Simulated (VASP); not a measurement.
Elastic constants (GPa) of a crystal from PBE GGA, VASP's PBE PAW potentials (set 64) run with VASP:

|  | xx | yy | zz | yz | xz | xy |
|---|---|---|---|---|---|---|
| xx | 11.0 | 7.8 | 7.8 | 0.0 | 0.0 | 0.0 |
| yy | 7.8 | 11.0 | 7.8 | 0.0 | 0.0 | 0.0 |
| zz | 7.8 | 7.8 | 11.0 | 0.0 | 0.0 | 0.0 |
| yz | 0.0 | 0.0 | 0.0 | 10.4 | 0.0 | 0.0 |
| xz | 0.0 | 0.0 | 0.0 | 0.0 | 10.4 | 0.0 |
| xy | 0.0 | 0.0 | 0.0 | 0.0 | 0.0 | 10.4 |

Finite-difference elastic constants of metals are sensitive to mesh and smearing; these come from a 9×9×9 mesh with 0.1 eV smearing.

**Question.** Work out the Voigt, Reuss and Hill moduli, Young's modulus and Poisson's ratio.

**Answer.** All eigenvalues are positive (smallest 3.2 GPa), so the crystal is stable. K_V = (C11+C22+C33+2(C12+C13+C23))/9 = (33.0 + 2×23.4)/9 = 8.9 GPa; G_V = (33.0 − 23.4 + 3×31.2)/15 = 6.9 GPa. From the compliances, K_R = 8.9 GPa and G_R = 3.2 GPa. Hill: K = 8.9 GPa, G = 5.1 GPa, E = 9KG/(3K+G) = 12.8 GPa, ν = (3K−2G)/(2(3K+G)) = 0.260. K/G = 1.75, right at Pugh's threshold between brittle and ductile, so it decides neither; universal anisotropy A^U = 5.58.

**Question.** With a density of 3.59 g/cm³, what are the mean sound speeds?

**Answer.** v_l = √((K+4G/3)/ρ) = 2.09 km/s and v_t = √(G/ρ) = 1.19 km/s. The crystal is Ba (bcc), cubic.

The crystal is elemental Ba in the bcc structure. It was relaxed first.
